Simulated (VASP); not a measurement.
Calculation: AM05 GGA, VASP's PBE PAW potentials (set 64) (plane waves; VASP 6.6.1).

VASP input:

KPOINTS:
```
k-points along high-symmetry lines
15
Line-mode
Reciprocal
  0.000000   0.000000   0.000000 ! GAMMA
 -0.500000  -0.500000   0.000000 ! X

 -0.500000  -0.500000   0.000000 ! X
 -0.375000  -0.375000   0.250000 ! U

 -0.375000  -0.000000   0.375000 ! K
  0.000000   0.000000   0.000000 ! GAMMA

  0.000000   0.000000   0.000000 ! GAMMA
 -0.000000  -0.000000   0.500000 ! L

 -0.000000  -0.000000   0.500000 ! L
 -0.500000  -0.250000   0.250000 ! W

 -0.500000  -0.250000   0.250000 ! W
 -0.500000  -0.500000   0.000000 ! X
```

### INCAR
```
ALGO  =  Normal
EDIFF  =  1E-7
ENCUT  =  520
GGA  =  AM
ICHARG  =  11
ISMEAR  =  0
LASPH  =  T
LCHARG  =  F
LMAXMIX  =  6
LORBIT  =  11
LREAL  =  F
LWAVE  =  F
NELM  =  100
PREC  =  Accurate
SIGMA  =  0.05
SYSTEM  =  HgS
```

File POSCAR:
```
HgS
1
    0.0000000000     2.9531853136     2.9531853136
    2.9531853136     0.0000000000     2.9531853136
    2.9531853136     2.9531853136     0.0000000000
Hg S
1 1
Direct
  0.0000000000   0.0000000000   0.0000000000
  0.2500000000   0.2500000000   0.2500000000
```

POTCAR, in this order: Hg S (PBE.64 set). Program: vasp_std. Read from the step before: CHGCAR.

Output of the run:

File OUTCAR:
```
 ion  position               nearest neighbor table
   1  0.000  0.000  0.000-   2 2.56   2 2.56   2 2.56   2 2.56
   2  0.250  0.250  0.250-   1 2.56   1 2.56   1 2.56   1 2.56
  LATTYP: Found a face centered cubic cell.
 ALAT       =     5.9063706272
 Subroutine PRICEL returns:
 Original cell was already a primitive cell.
 Subroutine GETGRP returns: Found 24 space group operations
The static configuration has the point symmetry T_d .
The dynamic configuration has the point symmetry T_d .
 Subroutine INISYM returns: Found 24 space group operations
   k-points           NKPTS =     90   k-points in BZ     NKDIM =     90   number of bands    NBANDS=     13
   number of dos      NEDOS =    301   number of ions     NIONS =      2
   total plane-waves  NPLWV =  32768
   dimension x,y,z NGX =    32 NGY =   32 NGZ =   32
   dimension x,y,z NGXF=    64 NGYF=   64 NGZF=   64
   ions per type =               1   1
   PREC   = accura    normal or accurate (medium, high low for compatibility)
   ISTART =      0    job   : 0-new  1-cont  2-samecut
   ICHARG =     11    charge: 1-file 2-atom 10-const
   ISPIN  =      1    spin polarized calculation?
   LNONCOLLINEAR =      F non collinear calculations
   LSORBIT =      F    spin-orbit coupling
   INIWAV =      1    electr: 0-lowe 1-rand  2-diag
   ENCUT  =  520.0 eV  38.22 Ry    6.18 a.u.   7.77  7.77  7.77*2*pi/ulx,y,z
   NELM   =    100;   NELMIN=  2; NELMDL= -5     # of ELM steps
   EDIFF  = 0.1E-06   stopping-criterion for ELM
   LREAL  =      F    real-space projection
   NLSPLINE    = F    spline interpolate recip. space projectors
   LMAXMIX     =    6 max onsite mixed and CHGCAR
   VOSKOWN=      0    Vosko Wilk Nusair interpolation
   EDIFFG = 0.1E-05   stopping-criterion for IOM
   NSW    =      0    number of steps for IOM
   NBLOCK =      1;   KBLOCK =      1    inner block; outer block
   IBRION =     -1    ionic relax: 0-MD 1-quasi-New 2-CG
   NFREE  =      0    steps in history (QN), initial steepest desc. (CG)
   ISIF   =      2    stress and relaxation
   ISYM   =      2    0-nonsym 1-usesym 2-fastsym
   TEIN   =    0.0    initial temperature
   TEBEG  =    0.0;   TEEND  =   0.0 temperature during run
   SMASS  =  -3.00    Nose mass-parameter (am)
   PSTRESS=    0.0 pullay stress
   NELECT =      18.0000    total number of electrons
   EFERMI =   0.00;   METHOD = LEGACY
   ISMEAR =     0;   SIGMA  =   0.05  broadening in eV -4-tet -1-fermi 0-gaus
   IALGO  =     38    algorithm
   LDIAG  =      T    sub-space diagonalisation (order eigenvalues)
   IMIX   =      4    mixing-type and parameters
     AMIX     =   0.40;   BMIX     =  1.00
     AMIX_MAG =   1.60;   BMIX_MAG =  1.00
     AMIN     =   0.10
   GGA     = AM    functional components
   VOSKOWN =     0    Vosko Wilk Nusair interpolation
   LHFCALC =     F    Hartree Fock is set to
   LHFONE  =     F    Hartree Fock one center treatment
   AEXX    =    0.0000 exact exchange contribution
   IVDW    =     0    specifies the selected vdW correction
   LEPSILON=     F    determine dielectric tensor
   LRPA    =     F    only Hartree local field effects (RPA)
  energy-cutoff  :      520.00
  volume of cell :       51.51
      direct lattice vectors                 reciprocal lattice vectors
     0.000000000  2.953185314  2.953185314    -0.169308711  0.169308711  0.169308711
     2.953185314  0.000000000  2.953185314     0.169308711 -0.169308711  0.169308711
     2.953185314  2.953185314  0.000000000     0.169308711  0.169308711 -0.169308711
 k-point     1 :   0.0000 0.0000 0.0000  plane waves:    1411
 k-point     2 :  -0.0357-0.0357 0.0000  plane waves:    1403
 k-point     3 :  -0.0714-0.0714 0.0000  plane waves:    1399
 k-point     4 :  -0.1071-0.1071 0.0000  plane waves:    1399
 k-point     5 :  -0.1429-0.1429 0.0000  plane waves:    1391
 k-point     6 :  -0.1786-0.1786 0.0000  plane waves:    1383
 k-point     7 :  -0.2143-0.2143 0.0000  plane waves:    1375
 k-point     8 :  -0.2500-0.2500 0.0000  plane waves:    1387
 k-point     9 :  -0.2857-0.2857 0.0000  plane waves:    1367
 k-point    10 :  -0.3214-0.3214 0.0000  plane waves:    1379
...
```

File OSZICAR:
```
       N       E                     dE             d eps       ncg     rms          rms(c)
DAV:   1     0.116372737476E+03    0.11637E+03   -0.89612E+03  2356   0.125E+03
DAV:   2     0.860748312053E+00   -0.11551E+03   -0.10987E+03  2690   0.292E+02
DAV:   3    -0.396407032767E+01   -0.48248E+01   -0.47837E+01  2845   0.602E+01
DAV:   4    -0.400149157045E+01   -0.37421E-01   -0.37403E-01  2545   0.545E+00
DAV:   5    -0.400203905254E+01   -0.54748E-03   -0.54747E-03  2870   0.648E-01
DAV:   6    -0.400205087018E+01   -0.11818E-04   -0.11818E-04  2670   0.881E-02
DAV:   7    -0.400205119114E+01   -0.32096E-06   -0.32090E-06  2870   0.135E-02
DAV:   8    -0.400205120028E+01   -0.91432E-08   -0.91948E-08  2145   0.216E-03
   1 F= -.40020512E+01 E0= -.40004377E+01  d E =-.322704E-02
```

OUTCAR:
```
 val. band max:        1.8083254543   @ k =   0.0000   0.0000   0.0000

 cond. band min:       1.9558854825   @ k =   0.0000   0.0000   0.0357



 k-point     1 :       0.0000    0.0000    0.0000
  band No.  band energies     occupation
      1     -11.2418      2.00000
      2      -5.1548      2.00000
      3      -5.1548      2.00000
      4      -5.1548      2.00000
      5      -4.2964      2.00000
      6      -4.2964      2.00000
      7       1.3127      2.00000
      8       1.8083      1.49096
      9       1.8083      1.49096
     10       1.8083      1.49096
     11       7.8246      0.00000
     12       7.8246      0.00000
     13       7.8246      0.00000

 k-point     2 :      -0.0357   -0.0357    0.0000
  band No.  band energies     occupation
      1     -11.2336      2.00000
      2      -5.1556      2.00000
      3      -5.1491      2.00000
      4      -5.1491      2.00000
      5      -4.2991      2.00000
      6      -4.2946      2.00000
      7       1.1101      2.00000
      8       1.7748      1.89214
      9       1.7748      1.89214
     10       2.0189      0.00000
     11       7.7333      0.00000
     12       7.8635      0.00000
     13       7.8635      0.00000

 k-point     3 :      -0.0714   -0.0714    0.0000
  band No.  band energies     occupation
      1     -11.2092      2.00000
      2      -5.1577      2.00000
      3      -5.1320      2.00000
      4      -5.1320      2.00000
      5      -4.3068      2.00000
      6      -4.2892      2.00000
      7       0.7750      2.00000
      8       1.6776      1.99999
      9       1.6776      1.99999
     10       2.3763      0.00000
     11       7.4948      0.00000
     12       7.9775      0.00000
     13       7.9775      0.00000

 k-point     4 :      -0.1071   -0.1071    0.0000
  band No.  band energies     occupation
      1     -11.1697      2.00000
      2      -5.1597      2.00000
      3      -5.1040      2.00000
      4      -5.1040      2.00000
...
```

The density is held fixed in this step, so its total energy and stress have no physical meaning. Unless said otherwise, spin-orbit coupling is left out, though it shifts the bands of the heavy elements here.

The compound is HgS in the zinc blende structure, metacinnabar; cinnabar is the stable form. It was relaxed first.
